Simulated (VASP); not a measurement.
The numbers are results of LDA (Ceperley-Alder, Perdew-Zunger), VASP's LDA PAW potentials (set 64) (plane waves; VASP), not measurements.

A VASP calculation is set up with these files.

### POSCAR
```
ZnCl2
1
    3.5864713330     0.0000000000     0.0000000000
    0.0000000000     3.5864713330     0.0000000000
    0.0000000000    -0.0000000000    10.1593247306
Zn Cl
2 4
Direct
  0.0000000000   1.0000000000   0.0000000000
  0.5000000000   0.5000000000   0.5000000000
  0.5000000000   1.0000000000   0.1325475104
  0.5000000000   1.0000000000   0.6325475104
  0.0000000000   0.5000000000   0.3674524896
  0.0000000000   0.5000000000   0.8674524896
```

### INCAR
```
SYSTEM=ZnCl2
PREC=Accurate; ENCUT=400; LREAL=.FALSE.
LASPH=.TRUE.; ICHARG=11
EDIFF=1E-7; NELM=100; ALGO=Normal
LMAXMIX=4
ISMEAR=0; SIGMA=0.05
LWAVE=.FALSE.; LCHARG=.FALSE.; LORBIT=11
```

**KPOINTS**
```
k-points along high-symmetry lines
10
Line-mode
Reciprocal
  0.000000   0.000000   0.000000 ! GAMMA
  0.000000   0.500000   0.000000 ! X

  0.000000   0.500000   0.000000 ! X
  0.500000   0.500000   0.000000 ! M

  0.500000   0.500000   0.000000 ! M
  0.000000   0.000000   0.000000 ! GAMMA

  0.000000   0.000000   0.000000 ! GAMMA
  0.000000   0.000000   0.500000 ! Z

  0.000000   0.000000   0.500000 ! Z
  0.000000   0.500000   0.500000 ! R

  0.000000   0.500000   0.500000 ! R
  0.500000   0.500000   0.500000 ! A

  0.500000   0.500000   0.500000 ! A
  0.000000   0.000000   0.500000 ! Z

  0.000000   0.500000   0.000000 ! X
  0.000000   0.500000   0.500000 ! R

  0.500000   0.500000   0.000000 ! M
  0.500000   0.500000   0.500000 ! A
```

POTCAR, in this order: Zn Cl (LDA.64 set). Program: vasp_std. Read from the step before: CHGCAR.

Output

OUTCAR:
```
 ion  position               nearest neighbor table
   1  0.000  0.000  0.000-   3 2.24   6 2.24   6 2.24   3 2.24
   2  0.500  0.500  0.500-   4 2.24   5 2.24   4 2.24   5 2.24
   3  0.500  0.000  0.133-   1 2.24   1 2.24
   4  0.500  0.000  0.633-   2 2.24   2 2.24
   5  0.000  0.500  0.367-   2 2.24   2 2.24
   6  0.000  0.500  0.867-   1 2.24   1 2.24
  LATTYP: Found a simple tetragonal cell.
 ALAT       =     3.5864713330
 C/A-ratio  =     2.8326797532
 Subroutine PRICEL returns:
 Original cell was already a primitive cell.
 Subroutine GETGRP returns: Found 16 space group operations
The static configuration has the point symmetry D_2d.
 The point group associated with its full space group is D_4h.
The dynamic configuration has the point symmetry D_2d.
 Subroutine INISYM returns: Found 16 space group operations
   k-points           NKPTS =     90   k-points in BZ     NKDIM =     90   number of bands    NBANDS=     31
   number of dos      NEDOS =    301   number of ions     NIONS =      6
   total plane-waves  NPLWV =  40320
   dimension x,y,z NGX =    24 NGY =   24 NGZ =   70
   dimension x,y,z NGXF=    48 NGYF=   48 NGZF=  140
   ions per type =               2   4
   PREC   = accura    normal or accurate (medium, high low for compatibility)
   ISTART =      0    job   : 0-new  1-cont  2-samecut
   ICHARG =     11    charge: 1-file 2-atom 10-const
   ISPIN  =      1    spin polarized calculation?
   LNONCOLLINEAR =      F non collinear calculations
   LSORBIT =      F    spin-orbit coupling
   INIWAV =      1    electr: 0-lowe 1-rand  2-diag
   ENCUT  =  400.0 eV  29.40 Ry    5.42 a.u.   5.85  5.85 16.57*2*pi/ulx,y,z
   NELM   =    100;   NELMIN=  2; NELMDL= -5     # of ELM steps
   EDIFF  = 0.1E-06   stopping-criterion for ELM
   LREAL  =      F    real-space projection
   NLSPLINE    = F    spline interpolate recip. space projectors
   LMAXMIX     =    4 max onsite mixed and CHGCAR
   VOSKOWN=      0    Vosko Wilk Nusair interpolation
   EDIFFG = 0.1E-05   stopping-criterion for IOM
   NSW    =      0    number of steps for IOM
   NBLOCK =      1;   KBLOCK =      1    inner block; outer block
...
```

**OSZICAR**
```
       N       E                     dE             d eps       ncg     rms          rms(c)
DAV:   1     0.411149982089E+03    0.41115E+03   -0.21284E+04  5580   0.154E+03
DAV:   2     0.294948149867E+02   -0.38166E+03   -0.36965E+03  6485   0.371E+02
DAV:   3    -0.176800182506E+02   -0.47175E+02   -0.46727E+02  6654   0.134E+02
DAV:   4    -0.188776011609E+02   -0.11976E+01   -0.11953E+01  6449   0.241E+01
DAV:   5    -0.189021457334E+02   -0.24545E-01   -0.24539E-01  6740   0.323E+00
DAV:   6    -0.189029110277E+02   -0.76529E-03   -0.76523E-03  6582   0.581E-01
DAV:   7    -0.189029442586E+02   -0.33231E-04   -0.33229E-04  6799   0.108E-01
DAV:   8    -0.189029455714E+02   -0.13127E-05   -0.13127E-05  6483   0.214E-02
DAV:   9    -0.189029456362E+02   -0.64780E-07   -0.64849E-07  5562   0.427E-03
   1 F= -.18902946E+02 E0= -.18902946E+02  d E =-.175612E-11
```

File OUTCAR:
```
 val. band max:        0.1730139403   @ k =   0.0000   0.0000   0.0000

 cond. band min:       3.8298903962   @ k =   0.0000   0.0000   0.0000



 k-point     1 :       0.0000    0.0000    0.0000
  band No.  band energies     occupation
      1     -14.3122      2.00000
      2     -13.9347      2.00000
      3     -13.7707      2.00000
      4     -13.3375      2.00000
      5      -5.5440      2.00000
      6      -5.5440      2.00000
      7      -5.5098      2.00000
      8      -5.5098      2.00000
      9      -5.4442      2.00000
     10      -5.3590      2.00000
     11      -5.2108      2.00000
     12      -5.2067      2.00000
     13      -4.8845      2.00000
     14      -4.8843      2.00000
     15      -3.4575      2.00000
     16      -2.7581      2.00000
     17      -1.6008      2.00000
     18      -1.6008      2.00000
     19      -1.2870      2.00000
     20      -1.1969      2.00000
     21      -1.1969      2.00000
     22      -0.3563      2.00000
     23      -0.3563      2.00000
     24      -0.0277      2.00000
     25       0.1730      2.00000
     26       0.1730      2.00000
     27       3.8299      0.00000
     28       5.4073      0.00000
     29       5.5304      0.00000
     30       6.2513      0.00000
     31       8.4284      0.00000

 k-point     2 :       0.0000    0.0556    0.0000
  band No.  band energies     occupation
      1     -14.2990      2.00000
      2     -13.9256      2.00000
      3     -13.7640      2.00000
      4     -13.3372      2.00000
      5      -5.5443      2.00000
      6      -5.5426      2.00000
      7      -5.5143      2.00000
      8      -5.5089      2.00000
      9      -5.4357      2.00000
     10      -5.3457      2.00000
     11      -5.2084      2.00000
     12      -5.1976      2.00000
     13      -4.8885      2.00000
     14      -4.8885      2.00000
     15      -3.4533      2.00000
     16      -2.8017      2.00000
     17      -1.6631      2.00000
     18      -1.5841      2.00000
...
```

The density is held fixed in this step, so its total energy and stress have no physical meaning.

The structure comes from a computed database's ZnCl2 entry (P4_2/nmc); how it stands against other phases isn't given here. It was relaxed first, which changed the volume by -12 %.
